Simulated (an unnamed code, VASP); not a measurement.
# Cross-check of HfO2 between VASP and the unnamed code, part 2 of 2

Wanted: the spread between two codes on one cell, functional and k mesh. Of the first pair: The structure shown is the end of the unnamed-code relaxation below.

VASP 6.6.1 and the unnamed code.

So far. Step 3 (VASP: single point, PBE, relaxed cell, pair 1): The run ends at a pressure of -0.32 GPa, with forces up to 0.15 eV/Å.

### Step 5. The unnamed code: relaxation, PBE

Level of this step: the unnamed code beside VASP: Kohn-Sham DFT, plane waves, PBE (unnamed code).

The two programs are compared at the cell with which this relaxation starts, whose forces are those of its first step.

The structure compared here is the start of the unnamed-code relaxation; VASP solves that cell, so the two are compared at the walk's first step.

The input, input.yaml:

```yaml
crystal:
  lattice:
    - [3.24, 0.0, 0.0]
    - [-1.62, 2.80592, 0.0]
    - [0.0, 0.0, 20.0]
  atoms:
    - { symbol: Hf, position: [0.333333, 0.666667, 0.5] }
    - { symbol: O, position: [0.666667, 0.333333, 0.56125] }
    - { symbol: O, position: [0.666667, 0.333333, 0.43875] }
  periodic: [true, true, false]
kpoints:
  mp_grid: { grid: [9, 9, 1] }
hamiltonian:
  xc: pbe
  pseudopotentials: { kind: paw, paw: { folder: soft_1 } }
scf:
  occupations: { method: gaussian, width: 0.1 }
output:
  forces: true
  stress: true
  eigenvalues: true
relax:
  adjacent_minimum: "off"
  f_tol: 0.05
  max_steps: 80
  cell: { stress_2d_tol: 0.02 }
```

On the command line:

```sh
dft run input.yaml --threads 4 --pin off --max-ram 16384MiB --backend cpu --events-out ev --progress --plain --runs-dir out
```

Numbers of over 12 decimals in the logs are rounded to 6 here.

The program printed:

```text
[...]
--- Band table (eV; the first three rows and the last of 12) ---
[...]
--- Relaxed structure (6 steps of the walk, 6 accepted, 2 SCFs on fresh bases) ---
[...]
cell:  # Å, volume = 241.6784 Å³
    - [3.118262, 0, 0]
    - [-1.559131, 2.700494, 0]
    - [0, 0, 28.700000]
  atoms:
    - { symbol: Hf, position: [0.333333, 0.666667, 0.348432] }
    - { symbol: O, position: [0.666667, 0.333333, 0.389033] }
    - { symbol: O, position: [0.666667, 0.333333, 0.307831] }
[key lines of the parts left out:]
SCF converged after 7 iterations
Free energy (F): -16860.207718 eV
Fermi energy:    -7.115079 eV
P = ½ c Tr σ = -0.0065 N/m
```

The job ended after 17 s (4 threads of Arm Neoverse V2, shared host; peak memory 0.54 GiB).

### Step 6. VASP: single point, PBE, start cell, pair 2

The same cell, functional, mesh and smearing now go to VASP, with its own data sets.

The input, INCAR:

```
SYSTEM = HfO2
PREC = Accurate
ENCUT = 520
EDIFF = 1E-06
NELM = 120
ISMEAR = 0
SIGMA = 0.1
LREAL = .FALSE.
ALGO = Normal
GGA = PE
NBANDS = 17
LASPH = .TRUE.
LORBIT = 11
LWAVE = .FALSE.
LCHARG = .FALSE.
ISIF = 2
LDIPOL = .TRUE.
IDIPOL = 3
DIPOL = 0.5 0.5 0.348
LVHAR = .TRUE.
GGA_COMPAT = .FALSE.
EFERMI = MIDGAP
NELMDL = -8
KPAR = 2
```

The input, POSCAR:

```
HfO2
1.0
    3.2399990000      0.0000000000      0.0000000000
   -1.6199990000      2.8059210000      0.0000000000
    0.0000000000      0.0000000000     28.7000000000
Hf O
1 2
Direct
    0.3333332305      0.6666666667      0.3484320557
    0.6666664609      0.3333333333      0.3911149826
    0.6666664609      0.3333333333      0.3057491289
```

The input, KPOINTS:

```
Automatic mesh
0
Gamma
9 9 1
0 0 0
```

The projector-augmented-wave data sets are Hf_pv and O (PBE family, release 64).

On the command line:

```sh
mpirun -np 2 vasp_std
```

The program printed:

```text
[... set-up lines as in an earlier step ...]
 entering main loop
       N       E                     dE             d eps       ncg     rms          rms(c)
DAV:   1     0.137938577587E+03    0.13794E+03   -0.10156E+04   504   0.958E+02
DAV:   2    -0.128746384232E+02   -0.15081E+03   -0.14237E+03   564   0.207E+02
DAV:   3    -0.331966765969E+02   -0.20322E+02   -0.20255E+02   487   0.795E+01
DAV:   4    -0.336977795372E+02   -0.50110E+00   -0.49919E+00   630   0.123E+01
[...]
DAV:  23    -0.277721011781E+02   -0.36818E-05   -0.11343E-07   359   0.908E-04    0.116E-03
DAV:  24    -0.277721029403E+02   -0.17622E-05   -0.37128E-08   297   0.547E-04    0.252E-04
DAV:  25    -0.277721038865E+02   -0.94625E-06   -0.24906E-08   321   0.431E-04
   1 F= -.27772104E+02 E0= -.27772104E+02  d E =-.730361E-42
```

OUTCAR, selected parts (step 6):

```text
  Total       -5.5796869     -5.5796852     -4.6223583     -0.0000010      0.0000000      0.0000000
  in kB      -34.2624332    -34.2624224    -28.3838940     -0.0000061      0.0000000      0.0000000
  external PRESSURE =     -32.3029166 kB  Pullay stress =       0.0000000 kB

 POSITION                                       TOTAL-FORCE (eV/Angst)
 -----------------------------------------------------------------------------------
      0.00000      1.87061     10.00000        -0.000000      0.000000     -0.000000
      1.62000      0.93531     11.22500         0.000000      0.000000     -1.867190
      1.62000      0.93531      8.77500         0.000000      0.000000      1.867190
 -----------------------------------------------------------------------------------
    total drift:                                0.001710      0.000021      0.000043

  FREE ENERGIE OF THE ION-ELECTRON SYSTEM (eV)
  ---------------------------------------------------
  free  energy   TOTEN  =       -27.7721038865 eV

  energy  without entropy=      -27.7721038865  energy(sigma->0) =      -27.77210389

[... 3 further parts left out ...]
[key lines of the parts left out:]
E-fermi :  -5.6803
```

The run ends at a pressure of -3.23 GPa, with forces up to 1.9 eV/Å.

### Step 7. Differences

What differs besides the data sets and the points named for the pairs above, as far as they apply: the data sets hold 38 valence electrons in the unnamed code (on its PAW soft_1 files) and 22 in VASP; the unnamed code takes its cutoff from its data sets, VASP runs at 520 eV. Total energies have different zeros and are not compared.

Forces (eV/Å; atoms numbered as in POSCAR):

```
atom       unnamed x, y, z          VASP x, y, z
 Hf1   0.000, 0.000, 0.000   0.000, 0.000, 0.000
  O2  0.000, 0.000, -1.744  0.000, 0.000, -1.867
  O3   0.000, 0.000, 1.744   0.000, 0.000, 1.867
```

The forces differ by 58 meV/Å r.m.s., which is 6.6 % of the r.m.s. force of 0.880 eV/Å (both taken over all components). Where the cell holds vacuum, a pressure given here is an average over it and none of the material.

### Step 8. The unnamed code: relaxation, PBE

This run makes the geometry at which the two programs are then compared.

The structure compared here is the end of the unnamed-code relaxation.

This is the run of step 5 again, met here at its other cell.

### Step 9. VASP: single point, PBE, relaxed cell, pair 3

The same cell, functional, mesh and smearing now go to VASP, with its own data sets.

INCAR is that of step 6.

The input, POSCAR:

```
HfO2
1.0
    3.1182621236      0.0000000000      0.0000000000
   -1.5591310618      2.7004942147      0.0000000000
    0.0000000000      0.0000000000     28.7000000000
Hf O
1 2
Direct
    0.3333333333      0.6666666667      0.3484320557
    0.6666666667      0.3333333333      0.3890334169
    0.6666666667      0.3333333333      0.3078306946
```

KPOINTS is that of step 6.

On the command line:

```sh
mpirun -np 2 vasp_std
```

The program printed:

```text
[... set-up lines as in an earlier step ...]
 entering main loop
       N       E                     dE             d eps       ncg     rms          rms(c)
DAV:   1     0.144119507941E+03    0.14412E+03   -0.10201E+04   504   0.953E+02
DAV:   2    -0.134866424857E+02   -0.15761E+03   -0.15000E+03   588   0.215E+02
DAV:   3    -0.333697808162E+02   -0.19883E+02   -0.19824E+02   498   0.804E+01
DAV:   4    -0.337101140615E+02   -0.34033E+00   -0.33928E+00   623   0.117E+01
[...]
DAV:  24    -0.281405071397E+02   -0.15003E-05   -0.26188E-08   382   0.497E-04    0.201E-04
DAV:  25    -0.281405082190E+02   -0.10793E-05   -0.21408E-08   410   0.412E-04    0.201E-04
DAV:  26    -0.281405084103E+02   -0.19129E-06   -0.26150E-09   310   0.179E-04
   1 F= -.28140508E+02 E0= -.28140508E+02  d E =-.675751E-48
```

From OUTCAR (step 9):

```text
  Total       -0.5199317     -0.5199317     -0.4105728      0.0000000      0.0000000      0.0000000
  in kB       -3.4468242     -3.4468242     -2.7218426      0.0000000      0.0000000      0.0000000
  external PRESSURE =      -3.2051637 kB  Pullay stress =       0.0000000 kB

 POSITION                                       TOTAL-FORCE (eV/Angst)
 -----------------------------------------------------------------------------------
     -0.00000      1.80033     10.00000        -0.000000      0.000000     -0.000000
      1.55913      0.90016     11.16526        -0.000000      0.000000     -0.154493
      1.55913      0.90016      8.83474         0.000000      0.000000      0.154493
 -----------------------------------------------------------------------------------
    total drift:                               -0.000000      0.000000      0.000028

  FREE ENERGIE OF THE ION-ELECTRON SYSTEM (eV)
  ---------------------------------------------------
  free  energy   TOTEN  =       -28.1405084103 eV

  energy  without entropy=      -28.1405084103  energy(sigma->0) =      -28.14050841

[... 2 parts as in an earlier step ...]

[... 1 further part left out ...]
[key lines of the parts left out:]
E-fermi :  -5.4929
```

The run ends at a pressure of -0.32 GPa, with forces up to 0.15 eV/Å.

### Step 10. Comparison

What differs besides the data sets and the points named for the pairs above, as far as they apply: the data sets hold 38 valence electrons in the unnamed code (on its PAW soft_1 files) and 22 in VASP. Total energies have different zeros and are not compared.

Compared:

| quantity | unnamed code | VASP | difference |
| --- | --- | --- | --- |
| gap on the k mesh (eV) | 2.105 | 2.069 | +0.037 |

Forces (eV/Å; atoms numbered as in POSCAR):

```
atom      unnamed x, y, z          VASP x, y, z
 Hf1  0.000, 0.000, 0.000   0.000, 0.000, 0.000
  O2  0.000, 0.000, 0.000  0.000, 0.000, -0.154
  O3  0.000, 0.000, 0.000   0.000, 0.000, 0.154
```

The forces differ by 73 meV/Å r.m.s., where the r.m.s. force is 0.000 eV/Å in the unnamed code and 0.073 eV/Å in VASP: the atoms lie near their places of rest in the unnamed code, so a percentage would say little (all taken over all components). A gap on the mesh is an upper bound, since the band edges may lie between its points; neither run holds spin-orbit coupling, which can move the band edges of a compound of Hf. Where the cell holds vacuum, a pressure given here is an average over it and none of the material.

### Step 11. What came out

```
r.m.s. force difference (single point, PBE, relaxed cell, pair 1) : 73 meV/Å
r.m.s. force difference (single point, PBE, start cell, pair 2)   : 6.6 % of the r.m.s. force
r.m.s. force difference (single point, PBE, relaxed cell, pair 3) : 73 meV/Å
```

The r.m.s. force difference is 73 meV/Å (single point, PBE, relaxed cell, pair 1), beyond the 12 meV/Å picked in this series as the mark of a large difference. The data sets hold unlike numbers of valence electrons (38 in the unnamed code and 22 in VASP), so part of the differences may come from the potentials. What causes the difference of the single point, PBE, relaxed cell, pair 1 pair stays open here. What causes the difference of the single point, PBE, start cell, pair 2 pair stays open here. What causes the difference of the single point, PBE, relaxed cell, pair 3 pair stays open here. Pairs 1 and 3 hold one cell, so they aren't independent. Such differences can come from data sets, numerical settings and the points named under the comparisons, not from the functional's error against experiment.

[Lines on the potential files, build, host, timing and source positions are cut from VASP's logs without a mark.]

[Logs are printed without paths, hosts, clocks, repeated set-up lines and the standing remarks that a program may print on its own settings, such as how far it seeks lower states.]

[Hosts, paths, dates, database ids (printed as entryN), source tags and the programs' standing remarks are cut or masked in the printed files.]

[VASP runs that did not converge can be left out without a line of their own.]
